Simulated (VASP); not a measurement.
Set up this calculation in VASP 6.6.1, as the native input.

```
Task                   : single point
Functional             : PBEsol
Potentials or basis    : VASP PAW PBE potentials, release 64 (Y_sv, Pb_d)
Cutoff                 : 520 eV
k mesh                 : 6 × 6 × 6
Occupations            : gaussian, width 0.05 eV
Spin                   : no spin polarisation
Dipole correction      : no
Further INCAR settings : ALGO = Normal; EDIFF = 1e-06; NBANDS = 34
```

The structure of YPb3 lies in POSCAR:

```
YPb3
1.0
    4.7418892036      0.0000000000      0.0000000000
    0.0000000000      4.7418892036      0.0000000000
    0.0000000000      0.0000000000      4.7418892036
Y Pb
1 3
Direct
    0.0000000000      0.0000000000      0.0000000000
    0.0000000000      0.5000000000      0.5000000000
    0.5000000000      0.5000000000      0.0000000000
    0.5000000000      0.0000000000      0.5000000000
```

The cell comes from a database or a generator and needn't be the stable form of this composition.

One way to write it, as run:

INCAR

```
PREC     = Accurate       # precision mode
ENCUT    = 520            # plane-wave cutoff, eV
EDIFF    = 1E-6           # SCF threshold, eV
ISMEAR   = 0              # smearing method
SIGMA    = 0.05           # smearing width, eV
LREAL    = F              # projectors in reciprocal space
LASPH    = T              # aspherical terms in the spheres
NELM     = 60             # most SCF steps
ALGO     = Normal         # electronic algorithm
ISIF     = 2              # what is computed and relaxed
LWAVE    = F              # write WAVECAR
LCHARG   = F              # write CHGCAR
GGA      = PS             # functional
NBANDS   = 34             # bands
```

KPOINTS

```
regular mesh
0
Gamma
  6 6 6
```

Potentials or basis: VASP PAW PBE potentials, release 64 (Y_sv, Pb_d).

Command:

```console
$ cat potpaw_PBE.64/Y_sv/POTCAR potpaw_PBE.64/Pb_d/POTCAR > POTCAR
$ mpirun -np 1 vasp_std > vasp.out
```

Results of the run:

```json
{
  "Pressure": "2.5 GPa",
  "Band gap on the k mesh": "none (metal or under the smearing width)"
}
```

Caveat: the PAW data sets were made with another functional, which shifts forces and pressure a little.

Wall time 29 s on 1 thread of Intel(R) Xeon(R) 6975P-C (Granite Rapids) (shared host), peak memory 0.24 GiB.
